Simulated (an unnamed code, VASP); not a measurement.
# BiN: VASP beside the unnamed code

Wanted: the spread between two codes on one cell, functional and k mesh. The cell is invented: As first built, before any earlier steps moved the atoms (in the runner's words): it takes the LuN structure with some of its atoms replaced by other elements, volume scaled by an estimate. It may not be a known or stable phase. The cell is taken from a series of VASP runs on this material, whose earlier steps may have relaxed, scaled or displaced it; both programs get it as it stands.

Method: plane waves, with VASP 6.6.1 beside it; band structure at PBE, band structure at LDA and band structure at BLYP, in the unnamed code.

**1. The structure**

The structure is cubic, space group Fm-3m (No. 225). The conventional cell has a = 5.148 Å, b = 5.148 Å, c = 5.148 Å, α = 90.00°, β = 90.00°, γ = 90.00°. Bi has 6 N at 2.57 Å nearest. N has 6 Bi at 2.57 Å nearest. As first built, before any earlier steps moved the atoms (in the runner's words): sites of the LuN structure (space group 225) filled with other elements, volume scaled by an estimate. Farther neighbours and most contacts between anions are not listed.

**2. The unnamed code: band structure, PBE**

The unnamed code runs on its default PAW (the set named soft_2) files.

The same path points are solved in both programs, so levels can be compared one by one.

Contents of input.yaml:

```yaml
crystal:
  lattice:
    - [0.0, 2.5738746944, 2.5738746944]
    - [2.5738746944, 0.0, 2.5738746944]
    - [2.5738746944, 2.5738746944, 0.0]
  atoms:
    - { symbol: Bi, position: [0.0, 0.0, 0.0] }
    - { symbol: "N", position: [0.5, 0.5, 0.5] }
hamiltonian:
  xc: pbe
  pseudopotentials: { kind: paw }
kpoints:
  mp_grid: { grid: [5, 5, 5] }
  band_path:
    path:
      - [0.0, 0.0, 0.0]
      - [0.16667, 0.0, 0.16667]
      - [0.33333, 0.0, 0.33333]
      - [0.5, 0.0, 0.5]
      - [0.5, 0.08333, 0.58333]
      - [0.5, 0.18333, 0.68333]
      - [0.5, 0.25, 0.75]
      - [0.45, 0.3, 0.75]
      - [0.40833, 0.34167, 0.75]
      - [0.35, 0.35, 0.7]
      - [0.225, 0.225, 0.45]
      - [0.075, 0.075, 0.15]
      - [0.03333, 0.03333, 0.03333]
      - [0.23333, 0.23333, 0.23333]
      - [0.4, 0.4, 0.4]
      - [0.51667, 0.46667, 0.51667]
      - [0.55833, 0.38333, 0.55833]
      - [0.60833, 0.28333, 0.60833]
      - [0.60833, 0.25, 0.64167]
      - [0.55833, 0.25, 0.69167]
      - [0.51667, 0.25, 0.73333]
      - [0.5, 0.3, 0.7]
      - [0.5, 0.38333, 0.61667]
      - [0.5, 0.45, 0.55]
      - [0.5, 0.48333, 0.51667]
      - [0.475, 0.475, 0.55]
      - [0.425, 0.425, 0.65]
      - [0.38333, 0.38333, 0.73333]
      - [0.59167, 0.18333, 0.59167]
      - [0.55, 0.1, 0.55]
      - [0.5, 0.0, 0.5]
    npoints: 1
scf:
  occupations: { method: gaussian, width: 0.02 }
  n_extra_bands: 7
output:
  forces: true
  stress: true
  eigenvalues: true
```

Run with:

```
$ dft run input.yaml --threads 2 --pin off --max-ram 4608MiB --backend cpu --events-out ev --progress --plain --runs-dir out
```

Numbers of over 12 decimals in the logs are rounded to 6 here.

What it wrote:

```text
scf.n_extra_bands = 7 over 10 filled bands (N_el = 20.0): the run solves 17 bands
Engine: dft, aarch64-unknown-linux-gnu
Pseudopotentials: kind: paw
Pseudopotential: Bi, paw, valence charge 15, recommended cutoff 420 eV (normal), Bi.paw
Pseudopotential: N, paw, valence charge 5, recommended cutoff 420 eV (normal), N.paw
Functional definition: PBE
  parameter kappa = 0.804
  parameter beta = 0.066725
  exchange = pbe_x(kappa = kappa, mu = beta*pi^2/3)
  correlation = pbe_c(beta = beta)
Crystal: 2 atoms, lattice volume = 34.103 Å³
Basis set: ecut = 420 eV, 645 PW (Γ), exchange–correlation on 50×50×50 points (8 copies of the dense FFT grid, shifted against one another)
Bands: 17, of which v1, the nominal top of the filled ones, is band 10 counted from 1 (9 counted from 0)
Symmetry: 48 space group operations
Space group: Fm-3m (ITA 225), of the structure as read, at distance tolerance 3.2e-5 Å
k-points: 10 of 125
Non-local potential: Bi, projectors of the file, l = 0: 2, l = 1: 2, l = 2: 2, l = 3: 2
Non-local potential: N, projectors of the file, l = 0: 2, l = 1: 2, l = 2: 1
PAW form: soft (Blöchl's): semilocal exchange-correlation on the pseudo side does not see the compensation charge
PAW one-centre angular grid: Bi, 590 points (default); XC on 64 Gauss nodes
PAW one-centre angular grid: N, 110 points (default); XC on 64 Gauss nodes
Initial density: superposition of atomic densities (neutral atoms: chi_scale 0, normalization atom), corrected by the library's trained network
Initial wavefunctions: pseudopotential atomic-orbital guess
Functional: x = pbe(κ = 0.804, μ = 0.219515), c = pbe(β = 0.066725)
SCF iter   1: F=—  HF=-12779.056379 eV  |F-HF|=—  |Δ(HF+E_count)|=         —  Δρ=5.00e-3  dr2=1.12e-2  ethr=1.77e-3  ⟨swp⟩=5.9  Hψ=842  notcnv=0  defer=1
preconditioner: auto → none  [insulator: Δε(μ)=0.860 eV  Ē_g=23.363 eV  σ=0.020 eV  W_gap=1.00  n_scr=14 (ndim 8)  ℏωp=28.4 eV  f_vac=0.000  D(μ)=0.00/eV (n_scr^D=0)  ε∞_Penn≈2.5]
SCF iter   2: F=—  HF=-12779.053480 eV  |F-HF|=—  |Δ(HF+E_count)|=   2.90e-3  Δρ=2.28e-3  dr2=2.61e-3  ethr=5.61e-5  ⟨swp⟩=1.9  Hψ=290  notcnv=0  defer=13
SCF iter   3: F=—  HF=-12779.053017 eV  |F-HF|=—  |Δ(HF+E_count)|=   4.63e-4  Δρ=1.87e-4  dr2=1.15e-5  ethr=1.31e-5  ⟨swp⟩=2.0  Hψ=196  notcnv=0  defer=13
SCF iter   4: F=—  HF=-12779.053035 eV  |F-HF|=—  |Δ(HF+E_count)|=   1.82e-5  Δρ=9.27e-5  dr2=1.85e-6  ethr=5.73e-8  ⟨swp⟩=2.0  Hψ=245  notcnv=0  defer=13
iter 5 did not close the SCF: its close was put off for the readings that it lacked (scf_convergence_deferred on its scf_iter line)
SCF iter   5: F=-12779.053035 eV  HF=-12779.053035 eV  |F-HF|=7.57e-8  |Δ(HF+E_count)|=   4.60e-7  Δρ=2.28e-5  dr2=9.30e-8  ethr=9.25e-9  ⟨swp⟩=2.0  Hψ=227  notcnv=0  defer=13
SCF iter   6: F=-12779.053035 eV  HF=-12779.053035 eV  |F-HF|=6.04e-9  |Δ(HF+E_count)|=   1.14e-7  Δρ=5.30e-6  dr2=7.36e-9  ethr=4.65e-10  ⟨swp⟩=7.1  Hψ=809  notcnv=0
SCF 1 converged in 6 iterations: F = -12779.053035 eV  dr2 = 7.36e-9
  greatest PAW one-centre occupation: 0.991 electrons in one spin orbital (limit 2), on the Bi atom at site 0 (counted from 0), in its partial waves of l = 2
NSCF: frozen V_eff on 31 k-points
SCF converged after 6 iterations
Free energy (F): -12779.053035 eV
Harris-Foulkes:  -12779.053035 eV  (|F-HF|=6.04e-9)
Internal energy: -12779.053035 eV  (E = F + TS)
E sigma→0 (E₀):  -12779.053035 eV
Fermi energy:    13.169592 eV
--- Per-component energies (eV) ---
  E_band       = -39.049296
  E_kinetic    = 426.859370
  E_local      = -1414.747143  (includes V_loc(G=0)·N_el)
  E_nonlocal   = 609.161381
  E_hartree    = 432.263004
  E_xc         = -211.661989
  E_vxc        = -220.788555  (∫ρ·V_xc dr)
  E_paw        = -10789.169318  (= ΣΔE_a)
  E_vpaw       = -304.058353  (= ΣTr[D̂ρ^β])
  E_aug_tail   = -0.000345  (compensation charges beyond the density's cutoff)
  E_ewald      = -1831.757994
  E_smearing   = -0.000000  (= −TS)
  E_closure    = 0.000000  (closes the sum)
  Σ components = -12779.053035   (vs F -12779.053035, Δ=0.00e0)
--- Forces (eV/Å), atoms counted from 1 ---
  atom   1  Bi    -0.00000000     0.00000000    -0.00000000
  atom   2  N      0.00000000    -0.00000000    -0.00000000
  max |Σ_I F_I| component: 1.06e-29 eV/Å
--- Stress (GPa, compression-positive) ---
       -0.869309      -0.000000      -0.000000
        0.000000      -0.869309      -0.000000
       -0.000000      -0.000000      -0.869309
  P = ⅓ Tr σ = -0.8693 GPa (-8.693 kbar)
--- Band table (eV; the first three rows and the last of 10) ---
  k-point 0: bands = [... 6 lower, 5.4922, 10.6907, 10.6907, 10.6907, 19.0123, 19.0123, 19.0123, 21.8482, ... 3 higher]
  k-point 1: bands = [... 6 lower, 4.2886, 10.8421, 10.8421, 11.3202, 15.9937, 17.4534, 17.4534, 20.7578, ... 3 higher]
  k-point 2: bands = [... 6 lower, 2.0076, 11.1890, 11.1890, 11.9059, 13.7208, 15.6312, 15.6312, 21.5113, ... 3 higher]
  k-point 9: bands = [... 6 lower, 2.6063, 7.9564, 7.9773, 11.8214, 15.0715, 17.1221, 17.2627, 21.9587, ... 3 higher]
```

It took 1.2 s on 2 threads of Arm Neoverse N1, shared host; peak memory 0.26 GiB.

**3. VASP: band structure, PBE**

The same cell, functional, mesh and smearing now go to VASP, with its own data sets and cutoff.

Lines of VASP's logs that name or quote its potential files are left out.

Contents of INCAR:

```
SYSTEM = BiN
PREC = Accurate
ENCUT = 520
EDIFF = 1E-06
NELM = 100
ISMEAR = 0
SIGMA = 0.02
LREAL = .FALSE.
ALGO = Normal
GGA = PE
LORBIT = 11
LWAVE = .FALSE.
LCHARG = .FALSE.
KPAR = 4
```

Contents of POSCAR:

```
BiN
1.0
    0.0000000000      2.5738746944      2.5738746944
    2.5738746944      0.0000000000      2.5738746944
    2.5738746944      2.5738746944      0.0000000000
Bi N
1 1
Direct
    0.0000000000      0.0000000000      0.0000000000
    0.5000000000      0.5000000000      0.5000000000
```

Contents of KPOINTS:

```
Automatic mesh
0
Gamma
5 5 5
0 0 0
```

Contents of KPOINTS_OPT:

```
Line mode
16
Line-mode
Reciprocal
  0.00000000   0.00000000   0.00000000 GAMMA
  0.50000000   0.00000000   0.50000000 X

  0.50000000   0.00000000   0.50000000 X
  0.50000000   0.25000000   0.75000000 W

  0.50000000   0.25000000   0.75000000 W
  0.37500000   0.37500000   0.75000000 K

  0.37500000   0.37500000   0.75000000 K
  0.00000000   0.00000000   0.00000000 GAMMA

  0.00000000   0.00000000   0.00000000 GAMMA
  0.50000000   0.50000000   0.50000000 L

  0.50000000   0.50000000   0.50000000 L
  0.62500000   0.25000000   0.62500000 U

  0.62500000   0.25000000   0.62500000 U
  0.50000000   0.25000000   0.75000000 W

  0.50000000   0.25000000   0.75000000 W
  0.50000000   0.50000000   0.50000000 L

  0.50000000   0.50000000   0.50000000 L
  0.37500000   0.37500000   0.75000000 K

  0.62500000   0.25000000   0.62500000 U
  0.50000000   0.00000000   0.50000000 X
```

The projector-augmented-wave data sets are Bi_d and N (PBE family, release 64).

Run with:

```
$ mpirun -np 4 vasp_std
```

What it wrote:

```text
[banner, memory and clock lines left out]
running    4 mpi-ranks, on    1 nodes
 distrk:  each k-point on    1 cores,    4 groups
 distr:  one band on    1 cores,    1 groups

 POSCAR found type information on POSCAR BiN
 POSCAR found :  2 types and       2 ions
 LDA part: xc-table for (Slater+PW92), standard interpolation
 POSCAR, INCAR and KPOINTS ok, starting setup
 FFT: planning ... GRIDC
 FFT: planning ... GRID_SOFT
 FFT: planning ... GRID
 WAVECAR not read
 entering main loop
       N       E                     dE             d eps       ncg     rms          rms(c)
DAV:   1     0.161257597420E+03    0.16126E+03   -0.10853E+04   280   0.178E+03
DAV:   2    -0.517232884546E+00   -0.16177E+03   -0.15830E+03   340   0.429E+02
DAV:   3    -0.125185866570E+02   -0.12001E+02   -0.11412E+02   328   0.111E+02
DAV:   4    -0.128231071522E+02   -0.30452E+00   -0.30446E+00   340   0.205E+01
DAV:   5    -0.128314397002E+02   -0.83325E-02   -0.83324E-02   376   0.283E+00    0.824E+00
DAV:   6    -0.110873544654E+02    0.17441E+01   -0.19832E+01   392   0.276E+01    0.454E+00
DAV:   7    -0.107816733760E+02    0.30568E+00   -0.21036E+00   314   0.866E+00    0.163E+00
DAV:   8    -0.108075103722E+02   -0.25837E-01   -0.42036E-01   304   0.519E+00    0.190E+00
DAV:   9    -0.107729804353E+02    0.34530E-01   -0.12682E-01   286   0.249E+00    0.264E-01
DAV:  10    -0.107734586508E+02   -0.47822E-03   -0.45633E-03   328   0.513E-01    0.691E-02
DAV:  11    -0.107735150388E+02   -0.56388E-04   -0.82231E-05   350   0.722E-02    0.500E-02
DAV:  12    -0.107735028339E+02    0.12205E-04   -0.30142E-05   310   0.542E-02    0.172E-02
DAV:  13    -0.107735013007E+02    0.15332E-05   -0.31285E-06   216   0.196E-02    0.602E-03
DAV:  14    -0.107735006101E+02    0.69055E-06   -0.87253E-07   154   0.687E-03
   1 F= -.10773501E+02 E0= -.10773501E+02  d E =-.181646E-36
 Start KPOINTS_OPT (optional k-point list driver)
k-point batch [1-10\160]
       N       E                     dE             ncg
DAV:   1     0.653250118279E+03   -0.88449E+03      280
DAV:   2    -0.103785409901E+04   -0.16911E+04      286
DAV:   3    -0.118048738196E+04   -0.14263E+03      382
DAV:   4    -0.118311053401E+04   -0.26232E+01      294
DAV:   5    -0.118319078916E+04   -0.80255E-01      372
DAV:   6    -0.118319348025E+04   -0.26911E-02      340
DAV:   7    -0.118319350579E+04   -0.25543E-04      378
DAV:   8    -0.118319350609E+04   -0.29768E-06      182
[...]
k-point batch [151-160\160]
       N       E                     dE             ncg
DAV:   1     0.368526681302E+03   -0.75042E+04      286
DAV:   2    -0.120449398616E+04   -0.15730E+04      346
DAV:   3    -0.129736947042E+04   -0.92875E+02      310
DAV:   4    -0.129934226611E+04   -0.19728E+01      312
DAV:   5    -0.129941168901E+04   -0.69423E-01      334
DAV:   6    -0.129941523418E+04   -0.35452E-02      366
DAV:   7    -0.129941525510E+04   -0.20926E-04      334
DAV:   8    -0.129941525536E+04   -0.25618E-06      152
```

Hardware: 4 MPI ranks of Intel Xeon 6975P-C (Granite Rapids), shared host.

Parts of OUTCAR (step 3):

```text
ion  position               nearest neighbor table
   1  0.000  0.000  0.000-   2 2.57   2 2.57   2 2.57   2 2.57   2 2.57   2 2.57
   2  0.500  0.500  0.500-   1 2.57   1 2.57   1 2.57   1 2.57   1 2.57   1 2.57

  LATTYP: Found a face centered cubic cell.
 ALAT       =     5.1477493888

 Subroutine GETGRP returns: Found 48 space group operations
 (whereof 48 operations were pure point group operations)

The static configuration has the point symmetry O_h .

 Found     10 irreducible k-points:

   k-points           NKPTS =     10   k-points in BZ     NKDIM =     10   number of bands    NBANDS=     14

   dimension x,y,z NGX =    28 NGY =   28 NGZ =   28
   dimension x,y,z NGXF=    56 NGYF=   56 NGZF=   56

   ENCUT  =  520.0 eV  38.22 Ry    6.18 a.u.   6.77  6.77  6.77*2*pi/ulx,y,z

   NELECT =      20.0000    total number of electrons

 k-points in reciprocal lattice and weights: Automatic mesh
   0.00000000  0.00000000  0.00000000       0.008
   0.20000000  0.00000000  0.00000000       0.064
   0.40000000  0.00000000  0.00000000       0.064
   0.20000000  0.20000000  0.00000000       0.048
   0.40000000  0.20000000  0.00000000       0.192
  -0.40000000  0.20000000  0.00000000       0.192
  -0.20000000  0.20000000  0.00000000       0.096
   0.40000000  0.40000000  0.00000000       0.048
  -0.40000000  0.40000000  0.00000000       0.096
  -0.40000000  0.40000000  0.20000000       0.192

 average (electrostatic) potential at core
       1-102.5305       2 -59.8562

 E-fermi :   8.7408

 k-point     1 :       0.0000    0.0000    0.0000
  band No.  band energies     occupation
    ...
      6      -7.6070      2.00000
      7       1.3431      2.00000
      8       6.5542      2.00000
      9       6.5542      2.00000
     10       6.5542      2.00000
     11      14.8703      0.00000
     12      14.8703      0.00000
     13      14.8703      0.00000
     14      17.7208      0.00000

 k-point     2 :       0.2000    0.0000    0.0000
  band No.  band energies     occupation
    ...
      6      -7.0410      2.00000
      7       0.1410      2.00000
      8       6.7058      2.00000
      9       6.7058      2.00000
     10       7.1815      2.00000
     11      11.8498      0.00000
     12      13.3113      0.00000
     13      13.3113      0.00000
     14      16.6215      0.00000

 k-point     3 :       0.4000    0.0000    0.0000
  band No.  band energies     occupation
    ...
      6      -5.5652      2.00000
      7      -2.1411      2.00000
      8       7.0526      2.00000
      9       7.0526      2.00000
     10       7.7663      2.00000
     11       9.5743      0.00000
     12      11.4890      0.00000
     13      11.4890      0.00000
     14      17.3732      0.00000

  Total       -0.1848940     -0.1848940     -0.1848940      0.0000000      0.0000000      0.0000000
  in kB       -8.6864276     -8.6864276     -8.6864276      0.0000000      0.0000000      0.0000000
  external PRESSURE =      -8.6864276 kB  Pullay stress =       0.0000000 kB

  energy-cutoff  :      520.00
  volume of cell :       34.10
      direct lattice vectors                 reciprocal lattice vectors
     0.000000000  2.573874694  2.573874694    -0.194259651  0.194259651  0.194259651
     2.573874694  0.000000000  2.573874694     0.194259651 -0.194259651  0.194259651
     2.573874694  2.573874694  0.000000000     0.194259651  0.194259651 -0.194259651

 POSITION                                       TOTAL-FORCE (eV/Angst)
 -----------------------------------------------------------------------------------
      0.00000      0.00000      0.00000         0.000000     -0.000000     -0.000000
      2.57387      2.57387      2.57387         0.000000      0.000000      0.000000
 -----------------------------------------------------------------------------------
    total drift:                                0.000000      0.000000      0.000000

  FREE ENERGIE OF THE ION-ELECTRON SYSTEM (eV)
  ---------------------------------------------------
  free  energy   TOTEN  =       -10.7735006101 eV

  energy  without entropy=      -10.7735006101  energy(sigma->0) =      -10.77350061

 total charge
# of ion       s       p       d       tot
------------------------------------------
    1        1.624   0.992   9.993  12.609
    2        1.311   2.218   0.000   3.529
--------------------------------------------------
tot          2.935   3.210   9.993  16.137

[... 3 further parts left out ...]
```

The k-mesh is coarse for a metal. Spin-orbit coupling is off here; with elements this heavy it splits and shifts levels by tenths of an eV or more. Off the labelled points, the distance between valence and conduction band changes from one point of the path to the next by more than its own size. This is read as a crossing, and the least sampled distance of 0.05 eV as a residue of the sampling; a gap narrower than this sampling can resolve is not excluded.

**4. Differences**

Known differences besides the potentials themselves: the cutoff is 420 eV in the unnamed code and 520 eV in VASP; VASP leaves aspherical gradient terms in its spheres out (LASPH is not set), the unnamed code keeps them. Total energies have different zeros and are not compared.

Both answers:

| quantity | unnamed code | VASP | difference |
| --- | --- | --- | --- |
| pressure (GPa) | -0.87 | -0.87 | 0.00 |
| pressure without the unnamed code's Pulay correction (GPa) | -1.16 | -0.87 | -0.29 |
| gap over the path points (eV) | 0.055 | 0.048 | +0.007 |

Levels at points of the path, from each program's valence-band top (eV; 4 filled, then empty):

| k (reciprocal lattice) | unnamed code | VASP |
| --- | --- | --- |
| 0.000 0.000 0.000 | -7.26 -2.06 -2.06 -2.06 6.26 6.26 | -7.27 -2.06 -2.06 -2.06 6.26 6.26 |
| 0.167 0.000 0.167 | -8.15 -2.52 -2.52 -0.76 2.68 5.59 | -8.16 -2.52 -2.52 -0.76 2.67 5.59 |
| 0.333 0.000 0.333 | -9.02 -3.79 -3.43 -3.43 3.54 5.24 | -9.04 -3.79 -3.43 -3.43 3.54 5.24 |
| 0.500 0.000 0.500 | -8.85 -6.60 -3.87 -3.87 4.75 4.92 | -8.86 -6.59 -3.86 -3.86 4.75 4.92 |
| 0.500 0.083 0.583 | -9.19 -6.45 -4.11 -3.19 4.51 4.86 | -9.21 -6.45 -4.10 -3.19 4.51 4.85 |
| 0.500 0.183 0.683 | -9.87 -5.92 -4.84 -1.36 3.16 4.39 | -9.89 -5.92 -4.84 -1.36 3.16 4.39 |
| 0.500 0.250 0.750 | -10.04 -5.41 -5.41 -0.56 2.31 4.49 | -10.06 -5.41 -5.41 -0.56 2.31 4.49 |
| 0.450 0.300 0.750 | -10.05 -5.75 -4.72 -1.12 2.72 4.47 | -10.07 -5.75 -4.72 -1.12 2.72 4.46 |
| 0.408 0.342 0.750 | -10.08 -5.92 -3.83 -2.08 3.17 4.64 | -10.09 -5.91 -3.83 -2.08 3.17 4.64 |
| 0.350 0.350 0.700 | -10.35 -5.69 -2.89 -2.39 2.81 4.44 | -10.37 -5.69 -2.88 -2.39 2.81 4.43 |

Among the levels compared at these points, filled levels agree within 18 meV and empty ones within 8 meV. The unnamed code's pressure holds a Pulay correction of 0.29 GPa; VASP's holds none.

(Part 1 of 2 ends here.)

[Lines on the potential files, build, host, timing and source positions are cut from VASP's logs without a mark.]

[Logs are printed without paths, hosts, clocks, repeated set-up lines and the standing remarks that a program may print on its own settings, such as how far it seeks lower states.]

[Hosts, paths, dates, database ids (printed as entryN), source tags and the programs' standing remarks are cut or masked in the printed files.]
